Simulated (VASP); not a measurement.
Method: PBE GGA + U (Dudarev), VASP's PBE PAW potentials (set 64) (plane waves; VASP).

VASP ran on this input.

File POSCAR:
```
FeO
1
    4.3300000000     2.1650000000     2.1650000000
    2.1650000000     4.3300000000     2.1650000000
    2.1650000000     2.1650000000     4.3300000000
Fe O
2 2
Direct
  0.0000000000   0.0000000000   0.0000000000
  0.5000000000   0.5000000000   0.5000000000
  0.2500000000   0.2500000000   0.2500000000
  0.7500000000   0.7500000000   0.7500000000
```

### INCAR
```
SYSTEM = FeO
PREC = Accurate
ENCUT = 520
EDIFF = 1E-6
NELM = 100
ALGO = Normal
LREAL = .FALSE.
LASPH = .TRUE.
ISMEAR = 0
SIGMA = 0.05
GGA = PE
LMAXMIX = 4
ISPIN = 2
MAGMOM = 4.0 -4.0 0.0 0.0
LORBIT = 10
LWAVE = .FALSE.
LCHARG = .FALSE.
ISIF = 2
LDAU = .TRUE.
LDAUTYPE = 2
LDAUL = 2 -1
LDAUU = 8.0 0
LDAUJ = 0 0
LDAUPRINT = 1
```

**KPOINTS**
```
Automatic mesh
0
Gamma
8 8 8
0 0 0
```

POTCAR, in this order: Fe O (PBE.64 set). Program: vasp_std.

### Question
Estimate the energy per atom (σ→0), cell moment, band gap (on the k-mesh).

### Answer

| Item | Result |
|---|---|
| energy per atom (σ→0) | -5.783 eV/atom |
| cell moment | 0.00 μB |
| band gap (on the k-mesh) | none (metal, semimetal or under 0.01 eV) |

File OSZICAR:
```
...
DAV:  14    -0.231326595399E+02   -0.47361E-02   -0.30122E-02  6700   0.170E+00    0.172E-01
DAV:  15    -0.231332066272E+02   -0.54709E-03   -0.21936E-03  6678   0.494E-01    0.709E-02
DAV:  16    -0.231334418165E+02   -0.23519E-03   -0.75686E-04  6284   0.220E-01    0.370E-02
DAV:  17    -0.231335751687E+02   -0.13335E-03   -0.59227E-04  6286   0.204E-01    0.248E-02
DAV:  18    -0.231336189565E+02   -0.43788E-04   -0.31074E-04  6820   0.158E-01    0.191E-02
DAV:  19    -0.231336238975E+02   -0.49410E-05   -0.21237E-05  6546   0.457E-02    0.989E-03
DAV:  20    -0.231336246388E+02   -0.74134E-06   -0.38659E-06  4914   0.250E-02
   1 F= -.23133625E+02 E0= -.23131378E+02  d E =-.449422E-02  mag=    -0.0000
```

The compound is FeO in the rock salt, AFM-II order structure. The cell was not relaxed at this level. The k-mesh is coarse (spacing up to 0.30 per Å, 2π included), so the numbers may not be converged in it. The run is one of a series of settings (LDAU = .TRUE., LDAUJ = 0 0, LDAUL = 2 -1, LDAUTYPE = 2, LDAUU = 8.0 0 against the base run), some of them coarse on purpose. FeO is an insulator, and with a U this large its lowest orbital state has a gap. The gapless solution here is a metastable one, with the minority-spin d electron shared between degenerate orbitals, so neither its energy nor its missing gap is that of the ground state.
